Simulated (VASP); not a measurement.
```
CELL_PARAMETERS angstrom
      0.00000     2.18160     2.18160
      2.18160     0.00000     2.18160
      2.18160     2.18160     0.00000
ATOMIC_POSITIONS crystal
  Ag 0.00000 0.00000 0.00000
  F  0.50000 0.50000 0.50000
```

Level of theory: PBEsol GGA, VASP's PBE PAW potentials (set 64) (plane waves; VASP). Settings: 520 eV cut-off, 9×9×9 Γ-centred mesh, Gaussian smearing of 0.050 eV, potentials Ag F.

Energy and stress use the plane-wave basis of the starting cell.

Task: The ions, cell shape and volume are relaxed. Which structure does the run end with?

Result: 
```
CELL_PARAMETERS angstrom
      0.00000     2.40790     2.40790
      2.40790     0.00000     2.40790
      2.40790     2.40790     0.00000
ATOMIC_POSITIONS crystal
  Ag 0.00000 0.00000 0.00000
  F  0.50000 0.50000 0.50000
```
Space group Fm-3m (225), at a tolerance of 0.03 Å.

Task: How do energy and volume change from the first to the last step?

Result: The energy (σ→0) changes by -547.8 meV/atom and the volume by +34.5 %, in 20 ionic steps.

```
step  E(σ→0) (eV)  max force (eV/Å)  pressure (GPa)  volume (Å³)
----  -----------  ----------------  --------------  -----------
1         -5.7741             0.000           63.71        20.77
2         -6.2669             0.000          -21.42        35.81
3         -6.8695             0.000           -0.37        28.04
4         -6.8696             0.000            0.20        27.88
5         -6.8696             0.000            0.24        27.88
6         -6.8696             0.000            0.24        27.88
7         -6.8696             0.000            0.23        27.88
8         -6.8696             0.000            0.23        27.88
9         -6.8696             0.000            0.23        27.88
10        -6.8696             0.000            0.23        27.88
11        -6.8696             0.000            0.23        27.88
12        -6.8696             0.000            0.23        27.88
13        -6.8696             0.000            0.23        27.88
14        -6.8696             0.000            0.23        27.88
15        -6.8696             0.000            0.23        27.88
16        -6.8696             0.000            0.23        27.88
17        -6.8696             0.000            0.20        27.88
18        -6.8696             0.000            0.18        27.89
19        -6.8696             0.000            0.14        27.90
20        -6.8696             0.000            0.05        27.92
```

The structure was generated: AgF was put into the rock salt type (Fm-3m), which need not be its known phase. This run relaxes it. Symmetry was kept, so distortions that lower it aren't found.
